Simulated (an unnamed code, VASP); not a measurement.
# Cross-check of HfO2 between VASP and the unnamed code, part 2 of 2

Aim: how closely do two programs agree when they are given the same cell, functional and k mesh? The cell is taken from a series of runs on this material, whose earlier steps may have relaxed, scaled, displaced or heated it; both programs get it as it stands.

VASP 6.6.1 and the unnamed code.

So far: Set-up; VASP: zone-centre phonons, PBE, pair 1.

### Step 3. The unnamed code: zone-centre phonons, PBE, pair 1

Level of this step: the unnamed code beside VASP: Kohn-Sham DFT, plane waves, PBE (unnamed code).

The unnamed code runs on its PAW soft_1 files.

The same cell, functional and mesh now go to the unnamed code, which takes its cutoff from its data sets.

Input file input.yaml:

```yaml
crystal:
  lattice:
    - [3.1181450886, 0.0, 0.0]
    - [-1.5590725443, 2.6733889308, 0.0]
    - [0.0, 0.0, 28.7]
  atoms:
    - { symbol: Hf, position: [0.3330526337, 0.6661052675, 0.3484320557] }
    - { symbol: O, position: [0.6668070165, 0.3336140329, 0.3891180121] }
    - { symbol: O, position: [0.6668070165, 0.3336140329, 0.3077460993] }
  periodic: [true, true, false]
kpoints:
  mp_grid: { grid: [12, 12, 1] }
hamiltonian:
  xc: pbe
  pseudopotentials: { kind: paw, paw: { folder: soft_1 } }
scf:
  occupations: { method: fixed }
output:
  eigenvalues: true
phonons:
  method: dfpt
```

Command:

```sh
$ dft run input.yaml --threads 4 --pin off --max-ram 16384MiB --backend cpu --events-out ev --progress --plain --runs-dir out
```

Numbers of over 12 decimals in the logs are rounded to 6 here.

Log:

```text
Warning: crystal.symmetry: narrowed to the stabiliser of the run's FFT grids — unitary ops 4 → 2. A phonons.method: dfpt run fills in the rows of the dynamical matrix that it does not solve by its symmetry operations, which is exact only for operations that map its FFT grids onto themselves: filled in by any other, the frequencies could depend on the order in which like atoms are typed, or, by more than the grids' own error, on where the crystal sits among the grids' points. Excluded: 2 operations. The run can therefore solve more perturbations, solve them on more k-points, or both, and cost more. [rest of the remark cut]
Engine: dft, aarch64-unknown-linux-gnu
Pseudopotentials: kind: paw
Pseudopotential: Hf, paw, valence charge 26, recommended cutoff 420 eV (normal), soft_1/Hf.paw
Pseudopotential: O, paw, valence charge 6, recommended cutoff 420 eV (normal), soft_1/O.paw
Functional definition: PBE
  parameter kappa = 0.804
  parameter beta = 0.066725
  exchange = pbe_x(kappa = kappa, mu = beta*pi^2/3)
  correlation = pbe_c(beta = beta)
Crystal: 3 atoms, lattice volume = 239.244 Å³
Basis set: ecut = 420 eV, 4631 PW (Γ), exchange–correlation on 48×48×384 points (8 copies of the dense FFT grid, shifted against one another)
Bands: 23, of which v1, the nominal top of the filled ones, is band 19 counted from 1 (18 counted from 0)
Symmetry: 4 space group operations
k-points: 43 of 144 (irreducible under 2 space group operations, time reversal used)
Non-local potential: Hf, projectors of the file, l = 0: 3, l = 1: 2, l = 2: 2, l = 3: 3
Non-local potential: O, projectors of the file, l = 0: 2, l = 1: 2, l = 2: 1
PAW form: soft (Blöchl's): semilocal exchange-correlation on the pseudo side does not see the compensation charge
PAW one-centre angular grid: Hf, 590 points (default); XC on 64 Gauss nodes
PAW one-centre angular grid: O, 110 points (default); XC on 64 Gauss nodes
Initial density: superposition of atomic densities (neutral atoms: chi_scale 0, normalization atom)
Initial wavefunctions: pseudopotential atomic-orbital guess
Functional: x = pbe(κ = 0.804, μ = 0.219515), c = pbe(β = 0.066725)
SCF iter   1: F=—  HF=-16864.171607 eV  |F-HF|=—  |Δ(HF+E_count)|=         —  Δρ=7.53e-2  dr2=1.55e1  ethr=3.10e-3  ⟨swp⟩=7.2  Hψ=5396  notcnv=0  defer=70
preconditioner: auto → Resta (q_TF=auto, 2.008 Å⁻¹)  ε∞=1.7  [insulator: Δε(μ)=5.425 eV  Ē_g=17.754 eV  n_scr=18 (ndim 8)  ℏωp=14.4 eV  f_vac=0.806  ε∞_Penn≈1.7  vacuum switching on, ρ_ref=2.3e-2 e/Å³]
SCF iter   2: F=—  HF=-16861.499262 eV  |F-HF|=—  |Δ(HF+E_count)|=    2.67e0  Δρ=5.76e-2  dr2=6.15e0  ethr=3.10e-3  ⟨swp⟩=5.3  Hψ=3737  notcnv=0  defer=58
SCF iter   3: F=—  HF=-16860.257948 eV  |F-HF|=—  |Δ(HF+E_count)|=    1.24e0  Δρ=1.23e-2  dr2=3.12e-1  ethr=3.10e-3  ⟨swp⟩=4.2  Hψ=2881  notcnv=0  defer=73
SCF iter   4: F=—  HF=-16860.228831 eV  |F-HF|=—  |Δ(HF+E_count)|=   2.91e-2  Δρ=4.93e-3  dr2=7.54e-2  ethr=8.20e-4  ⟨swp⟩=3.8  Hψ=2693  notcnv=0  defer=85
SCF iter   5: F=—  HF=-16860.206149 eV  |F-HF|=—  |Δ(HF+E_count)|=   2.27e-2  Δρ=1.81e-3  dr2=1.35e-2  ethr=1.98e-4  ⟨swp⟩=3.2  Hψ=2246  notcnv=0  defer=86
SCF iter   6: F=—  HF=-16860.203342 eV  |F-HF|=—  |Δ(HF+E_count)|=   2.81e-3  Δρ=4.05e-4  dr2=4.04e-4  ethr=3.55e-5  ⟨swp⟩=3.3  Hψ=2087  notcnv=0  defer=86
SCF iter   7: F=—  HF=-16860.203308 eV  |F-HF|=—  |Δ(HF+E_count)|=   3.39e-5  Δρ=1.13e-4  dr2=2.12e-5  ethr=1.06e-6  ⟨swp⟩=3.5  Hψ=2460  notcnv=0  defer=86
SCF iter   8: F=—  HF=-16860.203314 eV  |F-HF|=—  |Δ(HF+E_count)|=   6.00e-6  Δρ=3.07e-5  dr2=1.77e-6  ethr=5.58e-8  ⟨swp⟩=3.3  Hψ=2422  notcnv=0  defer=86
SCF iter   9: F=—  HF=-16860.203313 eV  |F-HF|=—  |Δ(HF+E_count)|=   1.39e-6  Δρ=6.69e-6  dr2=1.66e-7  ethr=4.66e-9  ⟨swp⟩=3.3  Hψ=2348  notcnv=0  defer=86
SCF iter  10: F=—  HF=-16860.203313 eV  |F-HF|=—  |Δ(HF+E_count)|=   4.24e-8  Δρ=1.18e-6  dr2=4.66e-9  ethr=4.36e-10  ⟨swp⟩=3.1  Hψ=1860  notcnv=0  defer=86
SCF iter  11: F=—  HF=-16860.203313 eV  |F-HF|=—  |Δ(HF+E_count)|=  2.87e-10  Δρ=3.43e-7  dr2=1.65e-10  ethr=1.23e-11  ⟨swp⟩=3.5  Hψ=2415  notcnv=0  defer=85
SCF iter  12: F=-16860.203313 eV  HF=-16860.203313 eV  |F-HF|=8.00e-11  |Δ(HF+E_count)|=  8.37e-11  Δρ=7.49e-8  dr2=8.02e-12  ethr=1.00e-12  ⟨swp⟩=18.4  Hψ=9991  notcnv=0
SCF 1 converged in 12 iterations: F = -16860.203313 eV  dr2 = 8.02e-12
  greatest PAW one-centre occupation: 0.999 electrons in one spin orbital (limit 2), on the Hf atom at site 0 (counted from 0), in its partial waves of l = 0
DFPT response loops at Γ: preconditioner auto → none (the input reference at scf.mixing.eps_inf says where Resta's filter doesn't serve); β = 0.50; Broyden in place of MSR1
SCF converged after 12 iterations
Free energy (F): -16860.203313 eV
Harris-Foulkes:  -16860.203313 eV  (|F-HF|=8.00e-11)
Internal energy: -16860.203313 eV  (E = F + TS)
E sigma→0 (E₀):  -16860.203313 eV
Fermi energy:    -8.203344 eV
--- Per-component energies (eV) ---
  E_band       = -859.274616
  E_kinetic    = 742.356669
  E_local      = -105088.469904  (includes V_loc(G=0)·N_el)
  E_nonlocal   = 167.295124
  E_hartree    = 51952.638016
  E_xc         = -409.388387
  E_vxc        = -437.024079  (∫ρ·V_xc dr)
  E_paw        = -8024.230390  (= ΣΔE_a)
  E_vpaw       = -148.710038  (= ΣTr[D̂ρ^β])
  E_aug_tail   = 0.001591  (compensation charges beyond the density's cutoff)
  E_ewald      = 43799.593968
  E_smearing   = -0.000000  (= −TS)
  E_closure    = 0.000000  (closes the sum)
  Σ components = -16860.203313   (vs F -16860.203313, Δ=0.00e0)
--- Band table (eV; the first three rows and the last of 43) ---
  k-point 0: bands = [... 15 lower, -11.2187, -9.9065, -9.8758, -8.4121, -4.5460, -2.8064, -2.1307, -1.9820]
  k-point 1: bands = [... 15 lower, -11.1908, -10.0007, -9.9864, -8.3506, -4.4355, -2.9169, -2.0875, -1.6988]
  k-point 2: bands = [... 15 lower, -10.9022, -10.2455, -10.2436, -8.2579, -4.7763, -2.2480, -1.9573, -1.9401]
  k-point 42: bands = [... 15 lower, -11.1781, -10.1900, -9.9048, -8.3279, -6.1331, -2.3618, -0.9972, -0.1497]
--- Phonons (Γ-DFPT): 9 representative perturbations + reference, on 43 of 144 k-points (Σ response iterations 41) ---
  ASR residual: 9.627e-5 → 0.000e0 eV/Å²; symmetrization residual: 5.328e-6 eV/Å²
  The last average, over the group as it would stand without the narrowing to the FFT grids, took up to 3.644e-6 eV/Å² of the zone centre's force constants
  ASR residual per site (eV/Å²): 8.58e-5 7.61e-5 9.63e-5
  Γ frequencies (cm⁻¹): -166.71 -166.56 0.00 0.00 0.00 368.65 370.12 545.81 683.22
  non-analytic LO–TO correction: not included (Born effective charges unavailable; polar crystals: no LO–TO splitting at Γ)
```

Elapsed: 64 s, on 4 threads of Arm Neoverse V2, shared host; peak memory 1.1 GiB.

Reading the cycles: dr2 is the Hartree energy of the density residual (eV), the measure of convergence; HF is the Harris–Foulkes estimate of the energy, which meets the free energy F at convergence.

### Step 4. Differences

Known differences besides the potentials themselves: fixed occupations in the unnamed code, narrow Gaussian smearing in VASP; the unnamed code cuts the interaction across the vacuum, VASP repeats the sheet without a dipole correction; the data sets hold 38 valence electrons in the unnamed code (on its PAW soft_1 files) and 22 in VASP; the cutoff is 420 eV in the unnamed code and 600 eV in VASP. Total energies have different zeros and are not compared.

Both answers:

```csv
quantity,unnamed code,VASP,difference
"optical mode 1 (imaginary, printed as negative) (cm⁻¹)",-166.7,-174.3,+7.5
"optical mode 2 (imaginary, printed as negative) (cm⁻¹)",-166.6,-173.7,+7.1
optical mode 3 (cm⁻¹),368.6,363.5,+1.43 %
optical mode 4 (cm⁻¹),370.1,365.3,+1.32 %
optical mode 5 (cm⁻¹),545.8,538.4,+1.39 %
optical mode 6 (cm⁻¹),683.2,681.6,+0.23 %
```

Modes are paired by rising frequency, not by their patterns, so a pair may set unlike modes beside each other; they are those without the splitting of longitudinal modes. Where the cell holds vacuum, a pressure given here is an average over it and none of the material.

### Step 5. VASP: zone-centre phonons, PBE, pair 2

Second derivatives magnify differences that forces hide, and they need a tight electronic threshold.

Input file INCAR:

```
SYSTEM = HfO2
PREC = Accurate
ENCUT = 600
EDIFF = 1E-08
NELM = 120
ISMEAR = 0
SIGMA = 0.01
LREAL = .FALSE.
ALGO = Normal
GGA = PE
NBANDS = 17
LASPH = .TRUE.
LORBIT = 11
LWAVE = .FALSE.
LCHARG = .FALSE.
ISIF = 2
IBRION = 8
GGA_COMPAT = .FALSE.
EFERMI = MIDGAP
NELMDL = -8
KPAR = 2
```

Input file POSCAR:

```
HfO2
1.0
    3.1181450886      0.0000000000      0.0000000000
   -1.5590725443      2.7003928594      0.0000000000
    0.0000000000      0.0000000000     28.7000000000
Hf O
1 2
Direct
    0.3333333333      0.6666666667      0.3484320557
    0.6666666666      0.3333333334      0.3890345353
    0.6666666666      0.3333333334      0.3078295760
```

Input file KPOINTS:

```
Automatic mesh
0
Gamma
12 12 1
0 0 0
```

The projector-augmented-wave data sets are Hf_pv and O (PBE family, release 64).

Command:

```sh
$ mpirun -np 2 vasp_std
```

Log:

```text
[... set-up lines as in an earlier step ...]
 entering main loop
       N       E                     dE             d eps       ncg     rms          rms(c)
DAV:   1     0.146696245868E+03    0.14670E+03   -0.10907E+04   806   0.108E+03
DAV:   2    -0.132773359044E+02   -0.15997E+03   -0.15297E+03   897   0.223E+02
DAV:   3    -0.333636191288E+02   -0.20086E+02   -0.20021E+02   784   0.823E+01
DAV:   4    -0.337115964758E+02   -0.34798E+00   -0.34684E+00  1011   0.119E+01
[...]
DAV:  27    -0.281450316476E+02   -0.32346E-07    0.28853E-10   667   0.536E-05    0.130E-05
DAV:  28    -0.281450316675E+02   -0.19948E-07    0.24840E-10   505   0.457E-05    0.175E-05
DAV:  29    -0.281450316758E+02   -0.82237E-08    0.37086E-10   487   0.264E-05
   1 F= -.28145032E+02 E0= -.28145032E+02  d E =0.000000E+00
 Linear response reoptimize wavefunctions to high precision
DAV:   1    -0.281450316774E+02   -0.16671E-08    0.39213E-10   612   0.132E-05
DAV:   2    -0.281450316773E+02    0.80036E-10    0.39711E-10   420   0.260E-06
 Linear response DOF=           4
 Linear response progress:
[...]
RMM:  12    -0.360756616553E+00   -0.73442E-07   -0.21254E-07  5005   0.419E-05    0.449E-05
RMM:  13    -0.360756690401E+00   -0.73848E-07   -0.75915E-08  4841   0.239E-05    0.911E-06
RMM:  14    -0.360756691527E+00   -0.11261E-08   -0.70883E-08  4725   0.195E-05    0.712E-06
 first order change of Fermi-energy  -0.81448E-04
 force on displaced ion       2 direction 1 :  -2.122   0.005   0.003
 Linear response progress:
  Degree of freedom:   4/  4
       N       E                     dE             d eps       ncg     rms          rms(c)
RMM:   1    -0.408053178692E+00   -0.40805E+00    0.27146E-01  1402   0.373E+00
RMM:   2    -0.400207262807E+00    0.78459E-02   -0.82756E-03   954   0.610E-01    0.639E-01
RMM:   3    -0.400746291022E+00   -0.53903E-03   -0.13967E-03  1023   0.220E-01    0.459E-01
RMM:   4    -0.402436625768E+00   -0.16903E-02   -0.23649E-03  1093   0.267E-01    0.121E-01
[...]
RMM:  18    -0.401576037546E+00    0.75745E-07   -0.49328E-07  1204   0.854E-05    0.177E-05
RMM:  19    -0.401575995968E+00    0.41578E-07   -0.21062E-07  1168   0.732E-05    0.264E-06
RMM:  20    -0.401575988317E+00    0.76505E-08   -0.98081E-08  1120   0.332E-05    0.136E-06
 first order change of Fermi-energy  -0.24415E+01
 force on displaced ion       2 direction 3 :  -0.000  -0.000 -20.669
 Linear response finished
```

From OUTCAR (step 5):

```text
  Total       -0.5591559     -0.5591559     -0.4497438      0.0000000      0.0000000      0.0000000
  in kB       -3.7071341     -3.7071341     -2.9817454      0.0000000      0.0000000      0.0000000
  external PRESSURE =      -3.4653379 kB  Pullay stress =       0.0000000 kB

 POSITION                                       TOTAL-FORCE (eV/Angst)
 -----------------------------------------------------------------------------------
     -0.00000      1.80026     10.00000         0.000000      0.000000     -0.000000
      1.55907      0.90013     11.16529        -0.000000     -0.000000     -0.157230
      1.55907      0.90013      8.83471        -0.000000      0.000000      0.157230
 -----------------------------------------------------------------------------------
    total drift:                                0.000001     -0.000001     -0.000125

[... 2 further parts left out ...]
```

### Step 6. The unnamed code: zone-centre phonons, PBE, pair 2

The same cell, functional and mesh now go to the unnamed code, which takes its cutoff from its data sets.

The cell is taken from a series of runs on this material, whose earlier steps may have relaxed, scaled, displaced or heated it; both programs get it as it stands.

input.yaml, the sections that differ from step 3:

```yaml
crystal:
  lattice:
    - [3.1181450886, 0.0, 0.0]
    - [-1.5590725443, 2.7003928594, 0.0]
    - [0.0, 0.0, 28.7]
  atoms:
    - { symbol: Hf, position: [0.3333333333, 0.6666666667, 0.3484320557] }
    - { symbol: O, position: [0.6666666667, 0.3333333333, 0.3890345354] }
    - { symbol: O, position: [0.6666666667, 0.3333333333, 0.3078295761] }
  periodic: [true, true, false]
# kpoints, hamiltonian, scf, output, phonons: as in step 3
```

Command:

```sh
$ dft run input.yaml --threads 4 --pin off --max-ram 16384MiB --backend cpu --events-out ev --progress --plain --runs-dir out
```

Log:

```text
[...]
Crystal: 3 atoms, lattice volume = 241.660 Å³
Basis set: ecut = 420 eV, 4667 PW (Γ), exchange–correlation on 48×48×384 points (8 copies of the dense FFT grid, shifted against one another)
Bands: 23, of which v1, the nominal top of the filled ones, is band 19 counted from 1 (18 counted from 0)
Symmetry: 12 space group operations
[...]
k-point 2: bands = [... 15 lower, -10.8602, -10.2229, -10.1945, -8.2084, -4.7642, -2.3552, -2.0061, -1.8906]
  k-point 42: bands = [... 15 lower, -11.1504, -10.1727, -9.8972, -8.2657, -6.1150, -2.3957, -1.1192, -0.2004]
[...]
ASR residual: 2.006e-4 → 0.000e0 eV/Å²; symmetrization residual: 6.723e-6 eV/Å²
[...]
ASR residual per site (eV/Å²): 2.01e-4 1.71e-4 1.67e-4
  Γ frequencies (cm⁻¹): -182.67 -182.67 0.00 0.00 0.00 362.45 362.45 539.03 682.39
[...]
[key lines of the parts left out:]
SCF converged after 12 iterations
Free energy (F): -16860.207758 eV
Fermi energy:    -8.155326 eV
```

The job ended after 43 s (4 threads of Arm Neoverse V2, shared host; peak memory 1.1 GiB).

### Step 7. Side by side

What differs besides the data sets and the points named for the pairs above, as far as they apply: the data sets hold 38 valence electrons in the unnamed code (on its PAW soft_1 files) and 22 in VASP. Total energies have different zeros and are not compared.

Compared:

| quantity | unnamed code | VASP | difference |
| --- | --- | --- | --- |
| optical mode 1 to 2 (imaginary, printed as negative) (cm⁻¹) | -182.7 | -189.6 | +6.9 |
| optical mode 3 to 4 (cm⁻¹) | 362.4 | 357.0 | +1.52 % |
| optical mode 5 (cm⁻¹) | 539.0 | 531.1 | +1.50 % |
| optical mode 6 (cm⁻¹) | 682.4 | 680.8 | +0.24 % |

Modes are paired by rising frequency, not by their patterns, so a pair may set unlike modes beside each other; they are those without the splitting of longitudinal modes. Where the cell holds vacuum, a pressure given here is an average over it and none of the material.

### Step 8. Outcome

```yaml
r_m_s_difference_of_the_optical_zone_centre_modes_each_program_s_sorted_by_frequency_zone_centre_phonons_pbe_pair_1: 6.0 cm⁻¹
difference_in_optical_mode_3_zone_centre_phonons_pbe_pair_1: +1.4 %
r_m_s_difference_of_the_optical_zone_centre_modes_each_program_s_sorted_by_frequency_zone_centre_phonons_pbe_pair_2: 6.1 cm⁻¹
difference_in_optical_mode_3_to_4_zone_centre_phonons_pbe_pair_2: +1.5 %
```

**Reading.** The r.m.s. difference of the optical zone-centre modes, each program's sorted by frequency is 6.0 cm⁻¹ (zone-centre phonons, PBE, pair 1). The data sets hold unlike numbers of valence electrons (38 in the unnamed code and 22 in VASP), so part of the differences may come from the potentials. Among the rows given in per cent, the largest difference of the zone-centre phonons, PBE, pair 1 pair is in optical mode 3, +1.4 %. Among the rows given in per cent, the largest difference of the zone-centre phonons, PBE, pair 2 pair is in optical mode 3 to 4, +1.5 %. Such differences can come from data sets, numerical settings and the points named under the comparisons, not from the functional's error against experiment.

[Lines on the potential files, build, host, timing and source positions are cut from VASP's logs without a mark.]

[Logs are printed without paths, hosts, clocks, repeated set-up lines and the standing remarks that a program may print on its own settings, such as how far it seeks lower states.]

[Hosts, paths, dates, database ids (printed as entryN), source tags and the programs' standing remarks are cut or masked in the printed files.]

[VASP runs that did not converge can be left out without a line of their own.]
